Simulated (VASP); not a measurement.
# Li3ZrN2 (P-3m1) in VASP: relaxation of cell and atoms with PBE

Aim: the relaxation of cell and atoms of Li3ZrN2 with PBE.

All numbers are computed with VASP 6.6.1; they aren't measurements. Logs are shortened: lines on timing, memory, paths and dates and some standing lists are left out, and cuts for length are marked.

## 1. The crystal as given

It takes space group P-3m1 (No. 164, trigonal). Conventional cell: a = 4.824 Å, b = 4.824 Å, c = 3.953 Å, α = 90.00°, β = 90.00°, γ = 120.00°. Around Li (site symmetry 2/m) lie 2 N at 1.83 Å. Zr (site symmetry -3m) has 6 N at 2.89 Å and 12 Li at 3.12 Å as nearest neighbours. Around N (site symmetry 3m) lie 3 Li at 1.83 Å.

The cell was built by a generator and needn't be a form met in nature.

## 2. Relaxation of cell and atoms, PBE

Input file INCAR:

```
PREC = Normal ; ENCUT = 520
EDIFF = 1E-4 ; ISMEAR = 0
SIGMA = 0.15 ; LREAL = False
LASPH = True ; NELM = 60
ALGO = Fast ; ISIF = 3
LWAVE = False ; LCHARG = False
GGA = PE ; IBRION = 2
NSW = 24 ; EDIFFG = -0.08
KPAR = 2
```

Input file KPOINTS:

```
regular mesh
0
Gamma
  4 4 4
```

Input file POSCAR:

```
Li3ZrN2
1.0
    4.8236832900      0.0000000000      0.0000000000
   -2.4118416500      4.1774322700      0.0000000000
    0.0000000000      0.0000000000      3.9530714800
Li Zr N
3 1 2
Direct
    0.0000000000      0.5000000000      0.0000000000
    0.5000000000      0.0000000000      0.0000000000
    0.5000000000      0.5000000000      0.0000000000
    0.0000000000      0.0000000000      0.5000000000
    0.3333333300      0.6666666700      0.6978568400
    0.6666666700      0.3333333300      0.3021431600
```

Potentials or basis: VASP PAW PBE potentials, release 64 (Li_sv, Zr_sv, N).

Command:

```console
cat potpaw_PBE.64/Li_sv/POTCAR potpaw_PBE.64/Zr_sv/POTCAR potpaw_PBE.64/N/POTCAR > POTCAR
mpirun -np 2 vasp_std > vasp.out
```

OUTCAR:

```text
PREC = Normal
   ENCUT = 520
   EDIFF = 1E-4
   ISMEAR = 0
   LREAL = False
   LASPH = True
   NELM = 60
   ISIF = 3
   GGA = PE
   IBRION = 2
   NSW = 24
   EDIFFG = -0.08

 ion  position               nearest neighbor table
   1  0.000  0.500  0.000-   5 1.83   6 1.83   2 2.41   2 2.41   3 2.41   3 2.41   4 3.12   4 3.12
                             4 3.12   4 3.12
   2  0.500  0.000  0.000-   5 1.83   6 1.83   1 2.41   1 2.41   3 2.41   3 2.41   4 3.12   4 3.12
                             4 3.12   4 3.12
   3  0.500  0.500  0.000-   5 1.83   6 1.83   1 2.41   1 2.41   2 2.41   2 2.41   4 3.12   4 3.12
                             4 3.12   4 3.12
   4  0.000  0.000  0.500-   3 3.12   3 3.12   3 3.12   3 3.12   2 3.12   2 3.12   2 3.12   2 3.12
                             1 3.12   1 3.12   1 3.12   1 3.12
   5  0.333  0.667  0.698-   1 1.83   2 1.83   3 1.83
   6  0.667  0.333  0.302-   1 1.83   2 1.83   3 1.83

  LATTYP: Found a hexagonal cell.
 ALAT       =     4.8236832900
 C/A-ratio  =     0.8195130655

  Lattice vectors:

 A1 = (   4.8236832900,   0.0000000000,   0.0000000000)
 A2 = (  -2.4118416500,   4.1774322700,   0.0000000000)
 A3 = (   0.0000000000,   0.0000000000,   3.9530714800)

Analysis of symmetry for initial positions (statically):
=====================================================================
 Subroutine PRICEL returns:
 Original cell was already a primitive cell.

 Routine SETGRP: Setting up the symmetry group for a
 hexagonal supercell.

 Subroutine GETGRP returns: Found 12 space group operations
 (whereof 12 operations were pure point group operations)
 out of a pool of 24 trial point group operations.

The static configuration has the point symmetry D_3d.

Analysis of symmetry for dynamics (positions and initial velocities):
=====================================================================
 Subroutine PRICEL returns:
 Original cell was already a primitive cell.

 Routine SETGRP: Setting up the symmetry group for a
 hexagonal supercell.

 Subroutine GETGRP returns: Found 12 space group operations
 (whereof 12 operations were pure point group operations)
 out of a pool of 24 trial point group operations.

The dynamic configuration has the point symmetry D_3d.

 Subroutine INISYM returns: Found 12 space group operations
 (whereof 12 operations are pure point group operations),
 and found     1 'primitive' translations

----------------------------------------------------------------------------------------

                                     Primitive cell

  volume of cell :      79.6568

  direct lattice vectors                    reciprocal lattice vectors
     4.823683290  0.000000000  0.000000000     0.207310460  0.119690750  0.000000000
    -2.411841650  4.177432270  0.000000000     0.000000000  0.239381499  0.000000000
     0.000000000  0.000000000  3.953071480     0.000000000  0.000000000  0.252967852

  length of vectors
     4.823683290  4.823683293  3.953071480     0.239381499  0.239381499  0.252967852

  position of ions in fractional coordinates (direct lattice)
     0.000000000  0.500000000  0.000000000
     0.500000000  0.000000000  0.000000000
     0.500000000  0.500000000  0.000000000
     0.000000000  0.000000000  0.500000000
     0.333333330  0.666666670  0.697856840
     0.666666670  0.333333330  0.302143160

  ion indices of the primitive-cell ions
   primitive index   ion index
                 1           1
                 2           2
                 3           3
                 4           4
                 5           5
                 6           6

----------------------------------------------------------------------------------------

 KPOINTS: regular mesh

Automatic generation of k-mesh.
 Grid dimensions read from file:
 generate k-points for:    4    4    4

 Generating k-lattice:

  Cartesian coordinates                     Fractional coordinates (reciprocal lattice)
     0.051827615  0.029922687  0.000000000     0.250000000  0.000000000  0.000000000
     0.000000000  0.059845375  0.000000000     0.000000000  0.250000000  0.000000000
     0.000000000  0.000000000  0.063241963     0.000000000  0.000000000  0.250000000

  Length of vectors
     0.059845375  0.059845375  0.063241963

  Shift w.r.t. Gamma in fractional coordinates (k-lattice)
     0.000000000  0.000000000  0.000000000

 Subroutine IBZKPT returns following result:
 ===========================================

 Found     13 irreducible k-points:

 Following reciprocal coordinates:
            Coordinates               Weight
  0.000000  0.000000  0.000000      1.000000
  0.250000  0.000000  0.000000      6.000000
  0.500000  0.000000  0.000000      3.000000
  0.250000  0.250000  0.000000      6.000000
  0.000000  0.000000  0.250000      2.000000
  0.250000  0.000000  0.250000      6.000000
  0.000000  0.250000  0.250000      6.000000
  0.500000  0.000000  0.250000      6.000000
  0.250000  0.250000  0.250000     12.000000
  0.000000  0.000000  0.500000      1.000000
  0.250000  0.000000  0.500000      6.000000
  0.500000  0.000000  0.500000      3.000000
  0.250000  0.250000  0.500000      6.000000
   k-points           NKPTS =     13   k-points in BZ     NKDIM =     13   number of bands    NBANDS=     19
   number of dos      NEDOS =    301   number of ions     NIONS =      6
   total plane-waves  NPLWV =  18816
   dimension x,y,z NGX =    28 NGY =   28 NGZ =   24
   dimension x,y,z NGXF=    56 NGYF=   56 NGZF=   48
   ions per type =               3   1   2
   NGX,Y,Z   is equivalent  to a cutoff of   9.65,  9.65, 10.09 a.u.
   NGXF,Y,Z  is equivalent  to a cutoff of  19.30, 19.30, 20.19 a.u.
 SYSTEM =  unknown system
   PREC   = normal    normal or accurate (medium, high low for compatibility)
   ISTART =      0    job   : 0-new  1-cont  2-samecut
   ICHARG =      2    charge: 1-file 2-atom 10-const
   ISPIN  =      1    spin polarized calculation?
   LNONCOLLINEAR =      F non collinear calculations
   LSORBIT =      F    spin-orbit coupling
   LASPH  =      T    aspherical Exc in radial PAW
   ENCUT  =  520.0 eV  38.22 Ry    6.18 a.u.   8.97  8.97  7.35*2*pi/ulx,y,z
   NELM   =     60;   NELMIN=  2; NELMDL= -5     # of ELM steps
   EDIFF  = 0.1E-03   stopping-criterion for ELM
   LREAL  =      F    real-space projection
   EDIFFG = -.8E-01   stopping-criterion for IOM
   NSW    =     24    number of steps for IOM
   IBRION =      2    ionic relax: 0-MD 1-quasi-New 2-CG
   NFREE  =      1    steps in history (QN), initial steepest desc. (CG)
   ISIF   =      3    stress and relaxation
   ISYM   =      2    0-nonsym 1-usesym 2-fastsym
   POTIM  = 0.5000    time-step for ionic-motion
   TEBEG  =    0.0;   TEEND  =   0.0 temperature during run
   PSTRESS=    0.0 pullay stress
   NELECT =      31.0000    total number of electrons
   NUPDOWN=      -1.0000    fix difference up-down
   EMIN   =  10.00;   EMAX   =-10.00  energy-range for DOS
   EFERMI =   0.00;   METHOD = LEGACY
   ISMEAR =     0;   SIGMA  =   0.15  broadening in eV -4-tet -1-fermi 0-gaus
   EFERMI_NEDOS =   21; number of points for ismear=-14 and -15
   IALGO  =     68    algorithm
   IMIX   =      4    mixing-type and parameters
     AMIX     =   0.40;   BMIX     =  1.00
     AMIX_MAG =   1.60;   BMIX_MAG =  1.00
  volume/ion in A,a.u.               =      13.28        89.59
  Fermi-wavevector in a.u.,A,eV,Ry     =   1.195238  2.258673 19.437204  1.428594
  Thomas-Fermi vector in A             =   2.331208
   LORBIT       =      0    0 simple, 1 ext, 2 COOP (PROOUT), +10 PAW based schemes
   GGA     = PE    functional components
   LHFCALC =     F    Hartree Fock is set to
   AEXX    =    0.0000 exact exchange contribution
   IVDW    =     0    specifies the selected vdW correction
   LEPSILON=     F    determine dielectric tensor
   LRPA    =     F    only Hartree local field effects (RPA)
 conjugate gradient relaxation of ions
 non-spin polarized calculation
 RMM-DIIS sequential band-by-band and
 Gauss-broadening in eV      SIGMA  =   0.15
  energy-cutoff  :      520.00
  volume of cell :       79.66
 maximum number of plane-waves:      2164
   NGX = 17   NGY = 17   NGZ = 15

--------------------------------------- Ionic step        1  -------------------------------------------

 number of electron      30.9999944 magnetization

 Free energy of the ion-electron system (eV)
  ---------------------------------------------------
  ext. energy  EPLUGINS =         0.00000000
  ---------------------------------------------------
  free energy    TOTEN  =       -29.41195557 eV

  energy without entropy =      -29.37659796  energy(sigma->0) =      -29.39427677

 E-fermi :   3.8808     XC(G=0):  -9.5730

 val. band max:        3.8032625722   @ k =   0.2500   0.0000   0.0000
 cond. band min:       3.8820054962   @ k =   0.2500   0.2500   0.2500
 fundamental gap:      0.0787429240
 Fermi energy:         3.8807936115

 k-point     1 :       0.0000    0.0000    0.0000
  band No.  band energies     occupation
      1     -46.6332      2.00000
      2     -40.5727      2.00000
      3     -40.4489      2.00000
      4     -40.4489      2.00000
      5     -24.5323      2.00000
      6     -24.5323      2.00000
[... 11 lines left out ...]
     18       7.0220      0.00000
     19       7.6352      0.00000
[... 524 lines left out ...]
 POSITION                                       TOTAL-FORCE (eV/Angst)
 -----------------------------------------------------------------------------------
     -1.05747      1.83160      0.00000         0.000000     -0.000000      0.000000
     -0.00000      3.66320      0.00000         0.000000     -0.000000      0.000000
      1.05747      1.83160     -0.00000         0.000000      0.000000      0.000000
     -2.11495      3.66320      1.97879         0.000000      0.000000      0.000000
     -0.00000      2.44213      2.50775         0.000000      0.000000      0.037195
      2.11495      1.22107      1.44984        -0.000000     -0.000000     -0.037195
 -----------------------------------------------------------------------------------
    total drift:                                0.000000      0.000000     -0.000000

  FREE ENERGIE OF THE ION-ELECTRON SYSTEM (eV)
  ---------------------------------------------------
  free  energy   TOTEN  =       -30.9900048025 eV

  energy  without entropy=      -30.9608896647  energy(sigma->0) =      -30.97544723

--------------------------------------- Ionic step        8  -------------------------------------------

 number of electron      30.9999928 magnetization

 Free energy of the ion-electron system (eV)
  ---------------------------------------------------
  ext. energy  EPLUGINS =         0.00000000
  ---------------------------------------------------
  free energy    TOTEN  =       -30.99680969 eV

  energy without entropy =      -30.96738808  energy(sigma->0) =      -30.98209888

 E-fermi :   6.0913     XC(G=0): -10.6482

 val. band max:        6.0608190718   @ k =   0.2500   0.2500   0.2500
 cond. band min:       6.2197940994   @ k =   0.2500   0.0000   0.0000
 fundamental gap:      0.1589750276
 Fermi energy:         6.0913230756

 k-point     1 :       0.0000    0.0000    0.0000
  band No.  band energies     occupation
      1     -43.2934      2.00000
      2     -39.6085      2.00000
      3     -39.2868      2.00000
      4     -39.2868      2.00000
      5     -21.3084      2.00000
      6     -21.2107      2.00000
[... 11 lines left out ...]
     18       7.6367      0.00000
     19       8.5062      0.00000
[... 284 lines left out ...]
 POSITION                                       TOTAL-FORCE (eV/Angst)
 -----------------------------------------------------------------------------------
     -1.06640      1.84705      0.00000        -0.000000     -0.000000      0.000000
      2.13279      0.00000     -0.00000        -0.000000      0.000000      0.000000
      1.06640      1.84705     -0.00000        -0.000000      0.000000      0.000000
     -0.00000      0.00000      1.98746        -0.000000      0.000000      0.000000
     -0.00000      2.46274      2.52569        -0.000000      0.000000      0.010252
      2.13279      1.23137      1.44924         0.000000     -0.000000     -0.010252
 -----------------------------------------------------------------------------------
    total drift:                                0.000000      0.000000     -0.000000

  FREE ENERGIE OF THE ION-ELECTRON SYSTEM (eV)
  ---------------------------------------------------
  free  energy   TOTEN  =       -30.9968096860 eV

  energy  without entropy=      -30.9673880768  energy(sigma->0) =      -30.98209888

 reached required accuracy - stopping structural energy minimisation
```

Run time: 2.6 min. Hardware: 2 MPI ranks of Intel Xeon Platinum 8559C (Emerald Rapids), shared host; peak memory 0.15 GiB.

These settings aren't checked as converged: the numbers below hold their error.

What came out:

```yaml
Free_energy: -30.9968 eV
Relaxed_volume: 10.44 Å³/atom
Relaxed_cell: a = 4.266 Å, b = 4.266 Å, c = 3.975 Å, α = 90.00°, β = 90.00°, γ = 120.00°
Space_group_after_relaxing_to_0.05_Å: P-3m1 (No. 164)
Energy_gained_by_relaxing: 264.1 meV/atom
Ionic_steps: 8
Largest_force_after_relaxing: 0.010 eV/Å
Band_gap_on_the_k_mesh: none (metal or under the smearing width)
```

Caveat: the k mesh is coarse (spacing up to 0.40 Å⁻¹), so the values aren't converged; the cutoff is under 1.25 times the usual one of these potentials, so pressure, stress and relaxed cells hold a basis-set (Pulay) error; the volume moved by over 15 % at a fixed basis, so the end points are rough; the relaxation stopped at a loose force limit of 0.08 eV/Å, so its end isn't a converged minimum.
